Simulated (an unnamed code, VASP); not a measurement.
# Ti2NO2 (Ti2NO2 MXene monolayer): VASP beside the unnamed code

Aim: how closely do two programs agree when they are given the same cell, functional and k mesh? The structure shown is the start of the unnamed-code relaxation below; VASP solves that cell, so the two are compared at the walk's first step.

Program: the unnamed code. Level of theory: plane waves, with VASP 6.6.1 beside it; PBE with D3(BJ). Results are calculated unless marked as measured.

**1. Set-up**

The cell holds 5 atoms: 2 O, 2 Ti and 1 N. Cell: a = 3.029 Å, b = 3.029 Å, c = 40.416 Å, α = 90.0°, β = 90.0°, γ = 120.0°. Vacuum lies along c.

Structure file:

```cif
data_structure
_symmetry_space_group_name_H-M 'P 1'
_symmetry_Int_Tables_number 1
_cell_length_a 3.0287
_cell_length_b 3.0287
_cell_length_c 40.4158
_cell_angle_alpha 90.000
_cell_angle_beta 90.000
_cell_angle_gamma 120.000
_cell_volume 321.07
loop_
_atom_site_label
_atom_site_type_symbol
_atom_site_fract_x
_atom_site_fract_y
_atom_site_fract_z
_atom_site_occupancy
O1 O 0.33333 0.66667 0.44166 1
O2 O 0.66667 0.33333 0.55834 1
Ti3 Ti 0.66667 0.33333 0.47043 1
Ti4 Ti 0.33333 0.66667 0.52957 1
N5 N 0.00000 0.00000 0.50000 1
```

**2. The unnamed code: relaxation, PBE with D3(BJ)**

The unnamed code runs on its default PAW (the set named soft_2) files.

The two programs are compared at the cell with which this relaxation starts, whose forces are those of its first step.

The input, input.yaml:

```yaml
crystal:
  lattice:
    - [3.02874, 0.0, 0.0]
    - [-1.51437, 2.6229657815, 0.0]
    - [0.0, 0.0, 40.4158413354]
  atoms:
    - { symbol: O, position: [0.3333333333, 0.6666666667, 0.4416585035] }
    - { symbol: Ti, position: [0.6666666667, 0.3333333333, 0.4704308986], spin: 1.0 }
    - { symbol: "N", position: [0.0, 0.0, 0.5] }
    - { symbol: Ti, position: [0.3333333333, 0.6666666667, 0.5295691014], spin: 1.0 }
    - { symbol: O, position: [0.6666666667, 0.3333333333, 0.5583414965] }
  periodic: [true, true, false]
magnetization:
  spin_polarized: true
kpoints:
  mp_grid: { grid: [12, 12, 1] }
hamiltonian:
  xc: pbe
  dispersion: d3bj
scf:
  occupations: { method: fermi_dirac, width: 0.05 }
  convergence: { dr2_threshold: 1.0e-09 }
relax:
  f_tol: 0.004
  max_steps: 90
  cell: {}
output:
  write_potential: true
  write_density: true
  volumetric_format: npy
```

The run is started by

```console
$ dft run input.yaml --threads 4 --pin off --max-ram 12288MiB --backend cpu --events-out ev --progress --plain --runs-dir out
```

Numbers of over 12 decimals in the logs are rounded to 6 here.

The log of the run:

```text
Warning: relax.cell: scf.convergence.dr2_threshold = 1e-9 eV is looser than the 2.3088717565e-10 eV advised for a relaxation that steers and ends on the stress (1e-10 eV for each atom of the cell: 5, times the square of relax.cell.stress_2d_tol = 0.05 N/m over 14.7 Å (the atoms' height at the walk's start and 5 Å past either face), 3.398e-2 GPa, over a crystal's default 0.05). What an SCF threshold leaves in a stress goes as its square root, and in the free energy as the threshold itself, and one threshold admits the most on a small cell: [figures from the program's tests cut] Set scf.convergence.dr2_threshold to 2.3088717565e-10 eV or tighter. [rest of the remark cut]
Engine: dft, x86_64-unknown-linux-gnu
Pseudopotentials: kind: paw
Pseudopotential: O, paw, valence charge 6, recommended cutoff 420 eV (normal), O.paw
Pseudopotential: Ti, paw, valence charge 12, recommended cutoff 420 eV (normal), Ti.paw
Pseudopotential: N, paw, valence charge 5, recommended cutoff 420 eV (normal), N.paw
Functional definition: PBE
  parameter kappa = 0.804
  parameter beta = 0.066725
  exchange = pbe_x(kappa = kappa, mu = beta*pi^2/3)
  correlation = pbe_c(beta = beta)
Crystal: 5 atoms, lattice volume = 321.075 Å³
Basis set: ecut = 420 eV, 6207 PW (Γ), exchange–correlation on 48×48×576 points (8 copies of the dense FFT grid, shifted against one another)
Bands: 27, of which v1, the nominal top of the filled ones, is band 21 counted from 1 (20 counted from 0)
Symmetry: 12 space group operations
Space group: P-3m1 (ITA 164), of the structure as read, at distance tolerance 6.8e-5 Å
Magnetic group: BNS 164.85 (UNI 1315), of the structure as read, at distance tolerance 6.8e-5 Å
k-points: 19 of 144
Non-local potential: O, projectors of the file, l = 0: 2, l = 1: 2, l = 2: 1
Non-local potential: Ti, projectors of the file, l = 0: 3, l = 1: 2, l = 2: 3, l = 3: 1
Non-local potential: N, projectors of the file, l = 0: 2, l = 1: 2, l = 2: 1
PAW form: soft (Blöchl's): semilocal exchange-correlation on the pseudo side does not see the compensation charge
PAW one-centre angular grid: O, 110 points (default); XC on 64 Gauss nodes
PAW one-centre angular grid: Ti, 590 points (default); XC on 64 Gauss nodes
PAW one-centre angular grid: N, 110 points (default); XC on 64 Gauss nodes
Initial density: superposition of atomic densities (neutral atoms: chi_scale 0, normalization atom)
Starting moments: Σ|m| = 2 μB on 2 of 5 sites
Initial wavefunctions: pseudopotential atomic-orbital guess
Functional: x = pbe(κ = 0.804, μ = 0.219515), c = pbe(β = 0.066725)
SCF iter   1: F=—  HF=-6531.296016 eV  |F-HF|=—  |Δ(HF+E_count)|=         —  Δρ=4.73e-2 (↑4.73e-2 ↓3.67e-2)  dr2=2.55e1  dr2_m=4.85e-1  M=0.646 μB ∫|m|=0.825 μB  β_m=0.30  ethr=3.10e-3  ⟨swp⟩=13.7  Hψ=7073  notcnv=0
Mixer restart at iter 1: flushing history
preconditioner: auto → LDOS  [metal: Δε(μ)=0.009 eV  Ē_g=10.889 eV  σ=0.050 eV  W_gap=0.04  n_scr=24 (ndim 8)  ℏωp=10.4 eV  f_vac=0.800  D(μ)=1.71/eV (n_scr^D=12)]
spin=Collinear: LDOS preconditioning applied to the charge; magnetization (m = ρ↑ − ρ↓) channel mixes plain (no charge-response kernel on spin).
SCF iter   2: F=—  HF=-6526.676621 eV  |F-HF|=—  |Δ(HF+E_count)|=    4.62e0  Δρ=2.40e-2 (↑2.40e-2 ↓1.62e-2)  dr2=6.02e0  dr2_m=2.28e-1  M=0.590 μB ∫|m|=0.805 μB  β_m=0.42  ethr=3.10e-3  ⟨swp⟩=5.6  Hψ=3384  notcnv=0  defer=37
SCF iter   3: F=—  HF=-6525.452485 eV  |F-HF|=—  |Δ(HF+E_count)|=    1.22e0  Δρ=6.82e-3 (↑6.82e-3 ↓6.72e-3)  dr2=1.32e-1  dr2_m=5.22e-2  M=0.468 μB ∫|m|=0.667 μB  β_m=0.52  ethr=3.10e-3  ⟨swp⟩=4.9  Hψ=3002  notcnv=0  defer=36
SCF iter   4: F=—  HF=-6525.609464 eV  |F-HF|=—  |Δ(HF+E_count)|=         —  Δρ=5.89e-3 (↑5.89e-3 ↓4.32e-3)  dr2=3.62e-2  dr2_m=6.72e-2  M=0.151 μB ∫|m|=0.267 μB  β_m=0.52  ethr=3.23e-4  ⟨swp⟩=4.9  Hψ=2592  notcnv=0  defer=25
SCF iter   5: F=—  HF=-6525.603049 eV  |F-HF|=—  |Δ(HF+E_count)|=   6.42e-3  Δρ=2.62e-3 (↑2.62e-3 ↓2.40e-3)  dr2=3.56e-3  dr2_m=1.77e-2  M=0.101 μB ∫|m|=0.179 μB  β_m=0.76  ethr=8.83e-5  ⟨swp⟩=3.2  Hψ=2061  notcnv=0  defer=25
SCF iter   6: F=—  HF=-6525.605103 eV  |F-HF|=—  |Δ(HF+E_count)|=   2.05e-3  Δρ=8.56e-4 (↑3.13e-4 ↓8.56e-4)  dr2=2.41e-3  dr2_m=7.34e-4  M=0.029 μB ∫|m|=0.054 μB  β_m=0.75  ethr=8.67e-6  ⟨swp⟩=3.3  Hψ=2616  notcnv=0  defer=25
[...]
iter 1 solved again at ethr=3.11e-7 eV; its pass at ethr=3.10e-3 eV (dr2=1.28e-4 eV) is discarded
SCF iter   1: F=—  HF=-6526.462940 eV  |F-HF|=—  |Δ(HF+E_count)|=         —  Δρ=1.89e-6 (↑1.89e-6 ↓1.85e-6)  dr2=1.14e-8  dr2_m=2.95e-11  M=0.000 μB ∫|m|=0.000 μB  β_m=0.65  ethr=3.11e-7  ⟨swp⟩=6.9  Hψ=12266  notcnv=0
eigensolver tolerance schedule: the retry pair's looser diagonalisation over-reported the residual by 11176.53 of it (diagonalisation noise at an unbounded share of the residual, at the tolerance the schedule requests for it); recorded, not acted on — ethr = c·dr2/N_el stays at c = 1.0e-1
preconditioner: auto → LDOS  [metal: Δε(μ)=0.048 eV  Ē_g=9.427 eV  σ=0.050 eV  W_gap=0.24  n_scr=22 (ndim 8)  ℏωp=10.5 eV  f_vac=0.816  D(μ)=2.99/eV (n_scr^D=16)]
spin=Collinear: LDOS preconditioning applied to the charge; magnetization (m = ρ↑ − ρ↓) channel mixes plain (no charge-response kernel on spin).
SCF iter   2: F=—  HF=-6526.463054 eV  |F-HF|=—  |Δ(HF+E_count)|=   1.14e-4  Δρ=9.31e-7 (↑8.82e-7 ↓9.31e-7)  dr2=5.74e-9  dr2_m=1.52e-11  M=0.000 μB ∫|m|=0.000 μB  β_m=0.44  ethr=2.78e-11  ⟨swp⟩=6.4  Hψ=4268  notcnv=0
SCF iter   3: F=—  HF=-6526.463054 eV  |F-HF|=—  |Δ(HF+E_count)|=   2.12e-9  Δρ=5.63e-7 (↑5.38e-7 ↓5.63e-7)  dr2=1.08e-9  dr2_m=1.22e-11  M=0.000 μB ∫|m|=0.000 μB  β_m=0.72  ethr=1.40e-11  ⟨swp⟩=2.9  Hψ=1738  notcnv=0
SCF iter   4: F=-6526.463054 eV  HF=-6526.463054 eV  |F-HF|=6.11e-10  |Δ(HF+E_count)|=  8.96e-10  Δρ=1.29e-7 (↑1.29e-7 ↓1.15e-7)  dr2=1.59e-10  dr2_m=1.11e-12  M=0.000 μB ∫|m|=0.000 μB  ethr=2.44e-12  ⟨swp⟩=13.5  Hψ=8975  notcnv=0
the starting moments were not kept: the SCF closed with an absolute magnetisation of 5.6e-6 μB, where they sum to 2 μB in size (2 sites). That is at most 0.1 of that sum. Measured as dr2_m measures the in/out step, that magnetisation stands 6.6e-12 eV from none, at or under the dr2_threshold of 1.0e-9 eV: it is no larger than a step whose dr2_m would equal this threshold.
SCF 8 converged in 4 iterations: F = -6526.463054 eV  dr2 = 1.59e-10
relax step   8: F+E_penalty+E_count = -6526.46305441 eV  Δ(F+E_penalty+E_count) = +2.201e-4 eV  max|allowed force component| = 1.621e-3 eV/Å  Δτ_max = 0.0000 Å  P = -0.000 N/m  Ω = 310.307 Å³  fix = [c, alpha, beta]  reactions: c -0.000 N/m  stress off target by 4.08e-4 N/m on what of the cell is left free  SCF on the basis re-selected at this cell (its energy is not comparable with the rows above)  (4 SCF iters)
basis re-selected at this cell: Δ(F+E_penalty+E_count) = +2.201e-4 eV, ΔP = -0.003 N/m vs the last step (what re-selecting the basis moved, of the pressure what is left beyond the Pulay correction that the steps carried, after the strain that the cell walked since its last selection, with what the two solves' SCF thresholds leave and, on support functions, any second-order correction that the steps lacked; it is no m [...]
WARN: The output density's exchange-correlation potential varies sharply where the density is thin. Do not read a vacuum level from v_tot or v_xc, or from such a field of the output density. On a cell that repeats whose density bears no net charge and no dipole along the vacuum's axis use v_es (v_loc + v_h of the components); under efield.dipole_correction with no amplitude use v_es + v_field, which holds any externa [...]
SCF converged after 4 iterations
Magnetization: 0.0000 μB (20.5000 up, 20.5000 down)
Absolute magnetization: 0.0000 μB (∫|ρ↑−ρ↓|, with the PAW one-centre terms)
Spin contamination: 0.0000 ħ² per cell (⟨S²⟩ above its minimum at these occupations)
Per-site moments (μB) at R_I (Å): [(7.509141127943008e-8, 0.810287), (1.5692246745643915e-6, 0.810287), (-3.7507497382874733e-7, 0.879586), (1.569224674514115e-6, 0.810287), (7.509141125523665e-8, 0.810287)]
Free energy (F): -6526.463054 eV
Harris-Foulkes:  -6526.463054 eV  (|F-HF|=6.11e-10)
Internal energy: -6526.438174 eV  (E = F + TS)
E sigma→0 (E₀):  -6526.450614 eV
Entropy (-TS):   -0.024881 eV (-4.976 meV/atom)
Fermi energy:    -5.772566 eV
--- Per-component energies (eV) ---
  E_band       = -1077.293506
  E_kinetic    = 1029.561444
  E_local      = -165976.628981  (includes V_loc(G=0)·N_el)
  E_nonlocal   = 150.394261
  E_hartree    = 82329.687846
  E_xc         = -406.003907
  E_vxc        = -513.205640  (∫ρ·V_xc dr)
  E_paw        = -2535.118741  (= ΣΔE_a)
  E_vpaw       = -426.797252  (= ΣTr[D̂ρ^β])
  E_aug_tail   = 0.005281  (compensation charges beyond the density's cutoff)
  E_ewald      = 78882.867853
  E_disp       = -1.203230  (pairwise vdW)
  E_smearing   = -0.024881  (= −TS)
  E_closure    = -0.000000  (closes the sum)
  Σ components = -6526.463054   (vs F -6526.463054, Δ=0.00e0)
--- Forces (eV/Å), atoms counted from 1 ---
  atom   1  O     -0.00000000     0.00000000     0.00102985
  atom   2  Ti     0.00000000     0.00000000    -0.00162111
  atom   3  N      0.00000000    -0.00000000     0.00000000
  atom   4  Ti    -0.00000000    -0.00000000     0.00162111
  atom   5  O      0.00000000    -0.00000000    -0.00102985
  max |Σ_I F_I| component: 3.24e-17 eV/Å
--- 2D stress c σ (N/m, compression-positive) ---
       -0.000408       0.000000      -0.000000
        0.000000      -0.000408       0.000000
       -0.000000       0.000000      -0.000000
  P = ½ c Tr σ = -0.0004 N/m
--- Band table (eV; the first three rows and the last of 38) ---
  k-point 0 ↑: bands = [... 17 lower, -8.5771, -8.0508, -8.0508, -5.7419, -5.7419, -4.9910, -4.7973, -4.7973, ... 2 higher]
  k-point 1 ↑: bands = [... 17 lower, -8.5775, -8.3936, -8.2932, -5.6560, -5.4862, -5.1404, -4.7789, -4.5245, ... 2 higher]
  k-point 2 ↑: bands = [... 17 lower, -9.6118, -8.7521, -8.2970, -5.8123, -5.1002, -4.9045, -4.5764, -4.2424, ... 2 higher]
  k-point 18 ↓: bands = [... 17 lower, -10.1783, -9.5860, -9.5860, -5.1816, -4.7646, -4.7646, -3.9597, -3.8309, ... 2 higher]
  the weakly bound empty levels are not read free of the cell's end (no_gap_told)
--- Relaxed structure (6 steps of the walk, 6 accepted, 2 SCFs on fresh bases) ---
  F+E_penalty+E_count = -6526.46305441 eV   max|allowed force component| = 1.621e-3 eV/Å   (the final SCF, on the basis selected at the relaxed cell)
  cell:  # Å, volume = 310.3069 Å³
    - [2.977519, 0, 0]
    - [-1.488760, 2.578607, 0]
    - [0, 0, 40.4158413354]
  atoms:
    - { symbol: O, position: [0.333333, 0.666667, 0.445267] }
    - { symbol: Ti, position: [0.666667, 0.333333, 0.468785] }
    - { symbol: N, position: [0, 0, 0.500000] }
    - { symbol: Ti, position: [0.333333, 0.666667, 0.531215] }
    - { symbol: O, position: [0.666667, 0.333333, 0.554733] }
```

Run time: 58 s. Hardware: 4 threads of Intel Xeon 6975P-C (Granite Rapids), shared host; peak memory 0.94 GiB.

The column dr2 measures how far the density is from self-consistency, as an energy; F and HF (Harris–Foulkes) agree once it is small.

(Part 1 of 2 ends here.)

[Lines on the potential files, build, host, timing and source positions are cut from VASP's logs without a mark.]

[Logs are printed without paths, hosts, clocks, repeated set-up lines and the standing remarks that a program may print on its own settings, such as how far it seeks lower states.]

[Hosts, paths, dates, database ids (printed as entryN), source tags and the programs' standing remarks are cut or masked in the printed files.]

[VASP runs that did not converge can be left out without a line of their own.]
